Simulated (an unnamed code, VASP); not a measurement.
# AlBP2: VASP beside the unnamed code

File POSCAR:

```
AlBP2
1.0
    3.4921110836     -0.0422545441      0.0000000000
   -0.0422545441      3.4921110836      0.0000000000
    0.0000000000      0.0000000000      5.2135754173
B P Al
1 2 1
Direct
    0.0000000000      0.0000000000      0.0000000000
    0.0000000000      0.5000000000      0.2091361165
    0.5000000000      0.0000000000      0.7908638835
    0.5000000000      0.5000000000      0.5000000000
```

The input INCAR.step1:

```
  PREC = Accurate
  ENCUT = 520
  ISMEAR = 0
  SIGMA = 0.01
  LREAL = False
  LASPH = True
  NELM = 100
  NBANDS = 16
  GGA = PE
  ALGO = Normal
  EDIFF = 1E-4
  LWAVE = True
  LCHARG = False
```

INCAR.step2

```
  PREC = Accurate
  ENCUT = 520
  EDIFF = 1E-6
  ISMEAR = 0
  SIGMA = 0.01
  LREAL = False
  LASPH = True
  NELM = 100
  ALGO = Normal
  ISIF = 2
  LWAVE = False
  LCHARG = False
  METAGGA = R2SCAN
  LMIXTAU = True
  NBANDS = 16
  ISTART = 1
```

The input KPOINTS:

```
regular mesh
0
Gamma
  8 8 6
```

Input for the unnamed code:

```yaml
crystal:
  lattice:
    - [3.4921110836, -0.0422545441, 0.0]
    - [-0.0422545441, 3.4921110836, 0.0]
    - [0.0, 0.0, 5.2135754173]
  atoms:
    - { symbol: B, position: [0.0, 0.0, 0.0] }
    - { symbol: P, position: [0.0, 0.5, 0.2091361165] }
    - { symbol: Al, position: [0.5, 0.5, 0.5] }
    - { symbol: P, position: [0.5, 0.0, 0.7908638835] }
kpoints:
  mp_grid: { grid: [8, 8, 6] }
  band_path:
    path:
      - [0.0, 0.0, 0.0]
      - [0.0, 0.5, 0.0]
      - [0.5, 0.5, 0.0]
      - [0.0, 0.0, 0.5]
      - [0.0, 0.5, 0.5]
      - [0.5, 0.5, 0.5]
      - [0.4, 0.4, 0.0]
    npoints: 1
hamiltonian:
  xc: r2scan
scf:
  occupations: { method: fixed }
  n_extra_bands: 5
output:
  forces: true
  stress: true
  eigenvalues: true
```

Change from the starting cell: shear_xy strain -2.4%.

Alike in both runs: task single point; functional r2SCAN; k mesh 8 × 8 × 6; no spin polarisation.

```csv
,VASP,unnamed code
version,VASP 6.6.1,unnamed code
potentials or method,"VASP PAW PBE potentials, release 64 (B, P, Al)","plane waves, PAW"
plane-wave cutoff (eV),520,500
occupations,"gaussian, width 0.01 eV",fixed
valence electrons in the cell,16,16
```

The unnamed code gave:

| Property | Result |
| --- | --- |
| gap on the k mesh at the Fermi level (eV) | 0.87 |
| pressure (GPa) | 0.0 |
| largest component of the traceless stress (GPa) | 1.26 |
| rms of the force components (eV/Å) | 0.001 |

Problem. Estimate VASP's values.

Solution. gap on the k mesh at the Fermi level (eV): 0.88; pressure (GPa): -0.4; largest component of the traceless stress (GPa): 1.28; rms of the force components (eV/Å): 0.009.

Caveats: the PAW data sets were made with another functional, which shifts forces and pressure a little (VASP). A k mesh can miss the band edges.
